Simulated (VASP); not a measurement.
All values below come from PBE GGA, VASP's PBE PAW potentials (set 64) (plane waves; VASP).

VASP ran on this input.

### INCAR
```
SYSTEM = BP
PREC = Accurate; ENCUT = 520; LREAL = F
LASPH = T
EDIFF = 1E-6; NELM = 100; ALGO = Normal
ISMEAR = 0; SIGMA = 0.05
GGA = PE
LWAVE = T; LCHARG = F
```

File KPOINTS:
```
Automatic mesh
0
gamma
8 8 8
```

### POSCAR
```
BP
1
    0.0000000000     2.2267423042     2.2267423042
    2.2267423042     0.0000000000     2.2267423042
    2.2267423042     2.2267423042     0.0000000000
B P
1 1
Direct
  0.0000000000   0.0000000000   0.0000000000
  0.2500000000   0.2500000000   0.2500000000
```

POTCAR, in this order: B P (PBE.64 set). Program: vasp_std.

Q: What does the run give for the energy per atom (σ→0), pressure?

A: 
```yaml
energy per atom (σ→0): -6.441 eV/atom
pressure: 11.28 GPa
```

File OSZICAR:
```
...
DAV:   6    -0.129989788345E+02    0.71661E+00   -0.18377E+00   520   0.766E+00    0.424E+00
DAV:   7    -0.128891783650E+02    0.10980E+00   -0.32379E-01   696   0.348E+00    0.138E+00
DAV:   8    -0.128805235287E+02    0.86548E-02   -0.29862E-02   496   0.122E+00    0.237E-01
DAV:   9    -0.128808274201E+02   -0.30389E-03   -0.47482E-04   648   0.209E-01    0.141E-01
DAV:  10    -0.128810169376E+02   -0.18952E-03   -0.27261E-04   520   0.133E-01    0.270E-02
DAV:  11    -0.128810267151E+02   -0.97774E-05   -0.11894E-05   680   0.306E-02    0.345E-02
DAV:  12    -0.128810274727E+02   -0.75768E-06   -0.30289E-06   480   0.117E-02
   1 F= -.12881027E+02 E0= -.12881027E+02  d E =-.189872E-13
```

The compound is BP in the zinc blende structure. The cell is not at its PBE equilibrium volume: it is compressed, as the pressure of 11.28 GPa shows.
